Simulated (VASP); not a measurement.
Level of theory: PBE GGA, VASP's PBE PAW potentials (set 64) (plane waves; VASP).

The input files of a VASP run:

INCAR:
```
SYSTEM = Na(100) slab
PREC = Normal
ENCUT = 400
EDIFF = 1E-6
NELM = 100
ALGO = Normal
LREAL = .FALSE.
LASPH = .TRUE.
ISMEAR = 1
SIGMA = 0.1
GGA = PE
LWAVE = .FALSE.
LCHARG = .FALSE.
NELMIN = 4
LDIPOL = .TRUE.
IDIPOL = 3
DIPOL = 0.5 0.5 0.5
LVHAR = .TRUE.
LORBIT = 11
```

POSCAR:
```
Na(100) slab
1
    4.1889294526     0.0000000000     0.0000000000
    0.0000000000     4.1889294526     0.0000000000
    0.0000000000     0.0000000000    27.3165399515
Na
6
Direct
  0.5000000000   0.0000000000   0.3083150000
  0.0000000000   0.5000000000   0.3849890000
  0.5000000000   0.0000000000   0.4616630000
  0.0000000000   0.5000000000   0.5383370000
  0.5000000000   0.0000000000   0.6150110000
  0.0000000000   0.5000000000   0.6916850000
```

### KPOINTS
```
Automatic mesh
0
Gamma
7 7 1
0 0 0
```

POTCAR, in this order: Na_pv (PBE.64 set). Program: vasp_std. Read from the step before: WAVECAR.

Estimate the energy per atom (σ→0), band gap (on the k-mesh).

The energy per atom (σ→0) comes out as -1.225 eV/atom and the band gap (on the k-mesh) is none (metal, semimetal or under 0.01 eV).

OSZICAR:
```
       N       E                     dE             d eps       ncg     rms          rms(c)
DAV:   1    -0.735361097563E+01   -0.73536E+01   -0.54252E-05   345   0.103E-02    0.366E-03
DAV:   2    -0.735360538156E+01    0.55941E-05   -0.49165E-05   341   0.178E-02    0.129E-03
DAV:   3    -0.735360502458E+01    0.35699E-06   -0.19851E-06   377   0.834E-03    0.599E-04
DAV:   4    -0.735360483768E+01    0.18689E-06   -0.99333E-07   349   0.487E-03
   1 F= -.73536048E+01 E0= -.73524193E+01  d E =-.355648E-02
```

The cell is a thin slab with vacuum, built from Na (bcc): (100) face.
